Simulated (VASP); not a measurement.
Output of a VASP run:

File OUTCAR:
```
 ion  position               nearest neighbor table
   1  0.000  0.000  0.000-   2 2.72   2 2.72   2 2.72   2 2.72
   2  0.250  0.250  0.250-   1 2.72   1 2.72   1 2.72   1 2.72
  LATTYP: Found a face centered cubic cell.
 ALAT       =     6.2721624224
 Subroutine PRICEL returns:
 Original cell was already a primitive cell.
 Subroutine GETGRP returns: Found 24 space group operations
The static configuration has the point symmetry T_d .
The dynamic configuration has the point symmetry T_d .
 Subroutine INISYM returns: Found 24 space group operations
 Subroutine IBZKPT returns following result:
 Found     47 irreducible k-points:

 Following reciprocal coordinates:
            Coordinates               Weight
  0.000000  0.000000  0.000000      1.000000
  0.100000  0.000000  0.000000      8.000000
  0.200000  0.000000  0.000000      8.000000
  0.300000  0.000000  0.000000      8.000000
  0.400000  0.000000  0.000000      8.000000
  0.500000  0.000000  0.000000      4.000000
  0.100000  0.100000  0.000000      6.000000
  0.200000  0.100000  0.000000     24.000000
  0.300000  0.100000  0.000000     24.000000
  0.400000  0.100000  0.000000     24.000000
  0.500000  0.100000  0.000000     24.000000
 -0.400000  0.100000  0.000000     24.000000
 -0.300000  0.100000  0.000000     24.000000
 -0.200000  0.100000  0.000000     24.000000
 -0.100000  0.100000  0.000000     12.000000
  0.200000  0.200000  0.000000      6.000000
  0.300000  0.200000  0.000000     24.000000
  0.400000  0.200000  0.000000     24.000000
  0.500000  0.200000  0.000000     24.000000
 -0.400000  0.200000  0.000000     24.000000
 -0.300000  0.200000  0.000000     24.000000
 -0.200000  0.200000  0.000000     12.000000
  0.300000  0.300000  0.000000      6.000000
  0.400000  0.300000  0.000000     24.000000
  0.500000  0.300000  0.000000     24.000000
 -0.400000  0.300000  0.000000     24.000000
 -0.300000  0.300000  0.000000     12.000000
  0.400000  0.400000  0.000000      6.000000
  0.500000  0.400000  0.000000     24.000000
 -0.400000  0.400000  0.000000     12.000000
  0.500000  0.500000  0.000000      3.000000
  0.300000  0.200000  0.100000     24.000000
  0.400000  0.200000  0.100000     48.000000
  0.500000  0.200000  0.100000     48.000000
 -0.400000  0.200000  0.100000     24.000000
  0.400000  0.300000  0.100000     24.000000
  0.500000  0.300000  0.100000     48.000000
 -0.400000  0.300000  0.100000     48.000000
 -0.300000  0.300000  0.100000     48.000000
 -0.200000  0.300000  0.100000     24.000000
   k-points           NKPTS =     47   k-points in BZ     NKDIM =     47   number of bands    NBANDS=     13
   number of dos      NEDOS =    301   number of ions     NIONS =      2
   total plane-waves  NPLWV =  46656
   dimension x,y,z NGX =    36 NGY =   36 NGZ =   36
   dimension x,y,z NGXF=    72 NGYF=   72 NGZF=   72
   ions per type =               1   1
   PREC   = accura    normal or accurate (medium, high low for compatibility)
   ISTART =      0    job   : 0-new  1-cont  2-samecut
   ICHARG =      2    charge: 1-file 2-atom 10-const
   ISPIN  =      1    spin polarized calculation?
   LNONCOLLINEAR =      F non collinear calculations
   LSORBIT =      F    spin-orbit coupling
   INIWAV =      1    electr: 0-lowe 1-rand  2-diag
   ENCUT  =  520.0 eV  38.22 Ry    6.18 a.u.   8.25  8.25  8.25*2*pi/ulx,y,z
   NELM   =    100;   NELMIN=  2; NELMDL= -5     # of ELM steps
   EDIFF  = 0.1E-06   stopping-criterion for ELM
   LREAL  =      F    real-space projection
   NLSPLINE    = F    spline interpolate recip. space projectors
   LMAXMIX     =    6 max onsite mixed and CHGCAR
   VOSKOWN=      0    Vosko Wilk Nusair interpolation
   EDIFFG = 0.1E-05   stopping-criterion for IOM
   NSW    =      0    number of steps for IOM
   NBLOCK =      1;   KBLOCK =      1    inner block; outer block
   IBRION =     -1    ionic relax: 0-MD 1-quasi-New 2-CG
...
```

OSZICAR:
```
       N       E                     dE             d eps       ncg     rms          rms(c)
DAV:   1     0.113121864335E+03    0.11312E+03   -0.83917E+03  1238   0.121E+03
DAV:   2     0.123761975830E+01   -0.11188E+03   -0.10587E+03  1382   0.280E+02
DAV:   3    -0.372880002137E+01   -0.49664E+01   -0.49415E+01  1452   0.594E+01
DAV:   4    -0.375839197061E+01   -0.29592E-01   -0.29585E-01  1297   0.478E+00
DAV:   5    -0.375857202056E+01   -0.18005E-03   -0.18004E-03  1457   0.350E-01    0.689E+00
DAV:   6    -0.347160917107E+01    0.28696E+00   -0.59729E-01  1744   0.113E+01    0.543E+00
DAV:   7    -0.346502096393E+01    0.65882E-02   -0.12365E-01  1352   0.285E+00    0.248E+00
DAV:   8    -0.346581989986E+01   -0.79894E-03   -0.14650E-02  1247   0.170E+00    0.208E-01
DAV:   9    -0.346586744948E+01   -0.47550E-04   -0.20915E-03  1447   0.688E-01    0.766E-02
DAV:  10    -0.346592970658E+01   -0.62257E-04   -0.23504E-04  1257   0.212E-01    0.375E-02
DAV:  11    -0.346597971310E+01   -0.50007E-04   -0.12522E-04  1227   0.110E-01    0.167E-02
DAV:  12    -0.346597632742E+01    0.33857E-05   -0.15883E-05  1452   0.614E-02    0.667E-03
DAV:  13    -0.346597776838E+01   -0.14410E-05   -0.45746E-06  1232   0.144E-02    0.351E-03
DAV:  14    -0.346597766070E+01    0.10768E-06   -0.53524E-07  1462   0.764E-03    0.195E-03
DAV:  15    -0.346597769916E+01   -0.38462E-07   -0.54815E-08   731   0.165E-03
   1 F= -.34659777E+01 E0= -.34660403E+01  d E =0.187861E-03
```

### OUTCAR
```
------------------------ aborting loop because EDIFF is reached ----------------------------------------
  FORCE on cell =-STRESS in cart. coord.  units (eV):
  Direction    XX          YY          ZZ          XY          YZ          ZX
  --------------------------------------------------------------------------------------
  Total        0.4798119      0.4798119      0.4798119     -0.0000000     -0.0000000      0.0000000
  in kB       12.4620567     12.4620567     12.4620567     -0.0000000     -0.0000000      0.0000000
  external PRESSURE =      12.4620567 kB  Pullay stress =       0.0000000 kB
  volume of cell :       61.69
      direct lattice vectors                 reciprocal lattice vectors
     0.000000000  3.136081211  3.136081211    -0.159434647  0.159434647  0.159434647
     3.136081211  0.000000000  3.136081211     0.159434647 -0.159434647  0.159434647
     3.136081211  3.136081211  0.000000000     0.159434647  0.159434647 -0.159434647
  FREE ENERGIE OF THE ION-ELECTRON SYSTEM (eV)
  ---------------------------------------------------
  free  energy   TOTEN  =        -3.4659776992 eV

  energy  without entropy=       -3.4661655600  energy(sigma->0) =       -3.46604032
```
(Selected blocks of OUTCAR.)

### POSCAR
```
HgSe
1
    0.0000000000     3.1360812112     3.1360812112
    3.1360812112     0.0000000000     3.1360812112
    3.1360812112     3.1360812112     0.0000000000
Hg Se
1 1
Direct
  0.0000000000   0.0000000000   0.0000000000
  0.2500000000   0.2500000000   0.2500000000
```

Problem. Write an INCAR and KPOINTS that could have produced this output.

Solution. One answer among several that fit: the input of the run itself, revPBE GGA, plane waves, VASP's PBE PAW potentials (set 64).

**KPOINTS**
```
kpoints
0
G
  10 10 10
```

### INCAR
```
ALGO = Normal
EDIFF = 1E-7
ENCUT = 520
GGA = RE
ISIF = 2
ISMEAR = 1
LASPH = .True.
LCHARG = .False.
LMAXMIX = 6
LREAL = .False.
LWAVE = .False.
NELM = 100
PREC = Accurate
SIGMA = 0.1
SYSTEM = HgSe
```

POTCAR, in this order: Hg Se (PBE.64 set). Program: vasp_std.

The compound is HgSe in the zinc blende structure. This cell is one point of a volume scan, at 0.97 of the reference volume.
